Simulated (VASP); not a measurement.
All values below come from PBE GGA, VASP's PBE PAW potentials (set 64) (plane waves; VASP).

A VASP calculation is set up with these files.

INCAR:
```
ALGO = Normal
EDIFF = 1E-7
ENCUT = 480
GGA = PE
ISIF = 2
ISMEAR = 1
LASPH = .TRUE.
LCHARG = .FALSE.
LMAXMIX = 4
LREAL = .FALSE.
LWAVE = .FALSE.
NELM = 100
PREC = Accurate
SIGMA = 0.1
SYSTEM = Ag
```

### POSCAR
```
Ag
1
    0.0000000000     2.1016345634     2.1016345634
    2.0705759246     0.0000000000     2.1016345634
    2.0705759246     2.1016345634     0.0000000000
Ag
1
Direct
  0.0000000000   0.0000000000   0.0000000000
```

**KPOINTS**
```
Automatic mesh
0
Gamma
14 14 14
0 0 0
```

POTCAR, in this order: Ag (PBE.64 set). Program: vasp_std.

The resulting files:

### OUTCAR
```
 ion  position               nearest neighbor table
   1  0.000  0.000  0.000-
  LATTYP: Found a body centered tetragonal cell.
 ALAT       =     2.9721601027
 C/A-ratio  =     1.3933138546
 Subroutine PRICEL returns:
 Original cell was already a primitive cell.
 Subroutine GETGRP returns: Found 16 space group operations
The static configuration has the point symmetry D_4h.
The dynamic configuration has the point symmetry D_4h.
 Subroutine INISYM returns: Found 16 space group operations
 Subroutine IBZKPT returns following result:
 Found    244 irreducible k-points:

 Following reciprocal coordinates:
            Coordinates               Weight
  0.000000  0.000000  0.000000      1.000000
  0.071429  0.000000  0.000000      8.000000
  0.142857  0.000000  0.000000      8.000000
  0.214286  0.000000  0.000000      8.000000
  0.285714  0.000000  0.000000      8.000000
  0.357143  0.000000  0.000000      8.000000
  0.428571  0.000000  0.000000      8.000000
  0.500000  0.000000  0.000000      4.000000
  0.071429  0.071429  0.000000      4.000000
  0.142857  0.071429 -0.000000     16.000000
  0.214286  0.071429  0.000000     16.000000
  0.285714  0.071429  0.000000     16.000000
  0.357143  0.071429  0.000000     16.000000
  0.428571  0.071429 -0.000000     16.000000
  0.500000  0.071429  0.000000     16.000000
 -0.428571  0.071429  0.000000     16.000000
 -0.357143  0.071429  0.000000     16.000000
 -0.285714  0.071429 -0.000000     16.000000
 -0.214286  0.071429  0.000000     16.000000
 -0.142857  0.071429  0.000000     16.000000
 -0.071429  0.071429  0.000000      8.000000
  0.142857  0.142857  0.000000      4.000000
  0.214286  0.142857 -0.000000     16.000000
  0.285714  0.142857  0.000000     16.000000
  0.357143  0.142857  0.000000     16.000000
  0.428571  0.142857 -0.000000     16.000000
  0.500000  0.142857  0.000000     16.000000
 -0.428571  0.142857 -0.000000     16.000000
 -0.357143  0.142857  0.000000     16.000000
 -0.285714  0.142857  0.000000     16.000000
 -0.214286  0.142857 -0.000000     16.000000
 -0.142857  0.142857 -0.000000      8.000000
  0.214286  0.214286  0.000000      4.000000
  0.285714  0.214286  0.000000     16.000000
  0.357143  0.214286  0.000000     16.000000
  0.428571  0.214286  0.000000     16.000000
  0.500000  0.214286 -0.000000     16.000000
 -0.428571  0.214286 -0.000000     16.000000
 -0.357143  0.214286 -0.000000     16.000000
 -0.285714  0.214286  0.000000     16.000000
   k-points           NKPTS =    244   k-points in BZ     NKDIM =    244   number of bands    NBANDS=      9
   number of dos      NEDOS =    301   number of ions     NIONS =      1
   total plane-waves  NPLWV =  13824
   dimension x,y,z NGX =    24 NGY =   24 NGZ =   24
   dimension x,y,z NGXF=    48 NGYF=   48 NGZF=   48
   ions per type =               1
   PREC   = accura    normal or accurate (medium, high low for compatibility)
   ISTART =      0    job   : 0-new  1-cont  2-samecut
   ICHARG =      2    charge: 1-file 2-atom 10-const
   ISPIN  =      1    spin polarized calculation?
   LNONCOLLINEAR =      F non collinear calculations
   LSORBIT =      F    spin-orbit coupling
   INIWAV =      1    electr: 0-lowe 1-rand  2-diag
   ENCUT  =  480.0 eV  35.28 Ry    5.94 a.u.   5.31  5.27  5.27*2*pi/ulx,y,z
   NELM   =    100;   NELMIN=  2; NELMDL= -5     # of ELM steps
   EDIFF  = 0.1E-06   stopping-criterion for ELM
   LREAL  =      F    real-space projection
   NLSPLINE    = F    spline interpolate recip. space projectors
   LMAXMIX     =    4 max onsite mixed and CHGCAR
...
```

### OSZICAR
```
       N       E                     dE             d eps       ncg     rms          rms(c)
DAV:   1     0.415224346924E+02    0.41522E+02   -0.54264E+03  4576   0.102E+03
DAV:   2    -0.260915497612E+01   -0.44132E+02   -0.41848E+02  4491   0.197E+02
DAV:   3    -0.294654903597E+01   -0.33739E+00   -0.33729E+00  5111   0.215E+01
DAV:   4    -0.294725879783E+01   -0.70976E-03   -0.70975E-03  4907   0.928E-01
DAV:   5    -0.294726394470E+01   -0.51469E-05   -0.51477E-05  4899   0.725E-02    0.436E+00
DAV:   6    -0.272178393729E+01    0.22548E+00   -0.11304E+00  4481   0.114E+01    0.295E+00
DAV:   7    -0.271621556655E+01    0.55684E-02   -0.61963E-03  4702   0.898E-01    0.169E+00
DAV:   8    -0.271393381474E+01    0.22818E-02   -0.69519E-04  4555   0.271E-01    0.521E-02
DAV:   9    -0.271394429483E+01   -0.10480E-04   -0.82095E-06  5159   0.284E-02    0.131E-02
DAV:  10    -0.271395023103E+01   -0.59362E-05   -0.37511E-06  4737   0.244E-02    0.246E-03
DAV:  11    -0.271395005255E+01    0.17848E-06   -0.69809E-08  3592   0.283E-03    0.499E-04
DAV:  12    -0.271395000665E+01    0.45903E-07   -0.54916E-09  2294   0.825E-04
   1 F= -.27139500E+01 E0= -.27138718E+01  d E =-.234727E-03
```

OUTCAR:
```
------------------------ aborting loop because EDIFF is reached ----------------------------------------
  FORCE on cell =-STRESS in cart. coord.  units (eV):
  Direction    XX          YY          ZZ          XY          YZ          ZX
  --------------------------------------------------------------------------------------
  Total       -0.2122389     -0.2458425     -0.2458425      0.0000000      0.0000000     -0.0000000
  in kB      -18.5908819    -21.5343612    -21.5343612      0.0000000      0.0000000     -0.0000000
  external PRESSURE =     -20.5532014 kB  Pullay stress =       0.0000000 kB
  volume of cell :       18.29
      direct lattice vectors                 reciprocal lattice vectors
     0.000000000  2.101634563  2.101634563    -0.241478708  0.237910058  0.237910058
     2.070575925  0.000000000  2.101634563     0.241478708 -0.237910058  0.237910058
     2.070575925  2.101634563  0.000000000     0.241478708  0.237910058 -0.237910058
 POSITION                                       TOTAL-FORCE (eV/Angst)
 -----------------------------------------------------------------------------------
      0.00000      0.00000      0.00000        -0.000000     -0.000000      0.000000
 -----------------------------------------------------------------------------------
    total drift:                               -0.000000      0.000000      0.000000
  FREE ENERGIE OF THE ION-ELECTRON SYSTEM (eV)
  ---------------------------------------------------
  free  energy   TOTEN  =        -2.7139500066 eV

  energy  without entropy=       -2.7137152798  energy(sigma->0) =       -2.71387176
```
(Selected blocks of OUTCAR.)

File OUTCAR:
```
 val. band max:        7.4153757050   @ k =   0.5000   0.3571   0.1429

 cond. band min:       7.4496109894   @ k =   0.2143   0.5000   0.0714


 Fermi energy:         7.4431422762

 k-point     1 :       0.0000    0.0000    0.0000
  band No.  band energies     occupation
      1       0.2260      2.00000
      2       2.9021      2.00000
      3       2.9021      2.00000
      4       2.9852      2.00000
      5       3.7988      2.00000
      6       3.8827      2.00000
      7      23.3509      0.00000
      8      26.4598      0.00000
      9      26.4817      0.00000

 k-point     2 :       0.0714    0.0000    0.0000
  band No.  band energies     occupation
      1       0.3763      2.00000
      2       2.8866      2.00000
      3       2.9412      2.00000
      4       3.0087      2.00000
      5       3.7868      2.00000
      6       3.8669      2.00000
      7      23.3158      0.00000
      8      25.2606      0.00000
      9      26.4864      0.00000

 k-point     3 :       0.1429    0.0000    0.0000
  band No.  band energies     occupation
      1       0.7972      2.00000
      2       2.8434      2.00000
      3       3.0294      2.00000
      4       3.0905      2.00000
      5       3.7789      2.00000
      6       3.8449      2.00000
      7      22.0565      0.00000
      8      24.1806      0.00000
      9      26.5173      0.00000

 k-point     4 :       0.2143    0.0000    0.0000
  band No.  band energies     occupation
      1       1.3341      2.00000
      2       2.9522      2.00000
      3       3.0811      2.00000
      4       3.1503      2.00000
      5       3.8560      2.00000
      6       3.8938      2.00000
      7      19.4680      0.00000
      8      24.0073      0.00000
      9      26.3971      0.00000

 k-point     5 :       0.2857    0.0000    0.0000
  band No.  band energies     occupation
      1       1.6162      2.00000
      2       3.0428      2.00000
      3       3.1199      2.00000
...
```

The compound is Ag in the fcc structure. This cell was strained or had an atom moved on purpose.
